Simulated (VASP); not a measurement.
```
CELL_PARAMETERS angstrom
      0.00000     3.04470     3.04470
      3.04470     0.00000     3.04470
      3.04470     3.04470     0.00000
ATOMIC_POSITIONS crystal
  Eu 0.00000 0.00000 0.00000
  S  0.50000 0.50000 0.50000
```

Computed with PBE GGA, VASP's PBE PAW potentials (set 64) (plane waves; VASP). Settings: 400 eV cut-off, 6×6×6 Γ-centred mesh, Gaussian smearing of 0.050 eV, potentials Eu_2 S.

The 4f electrons are frozen in the core of the lanthanide potential, so 4f levels, which can set the real gap, and their magnetism are missing.

**Question.** Give the stress tensor in GPa (positive for a compressed cell).

**Answer.** 
```
-4.89   0.00   0.00
 0.00  -4.89   0.00
 0.00   0.00  -4.89
```
The pressure is its mean diagonal, -4.89 GPa.

The compound is EuS in the rock salt structure. The cell was not relaxed at this level.
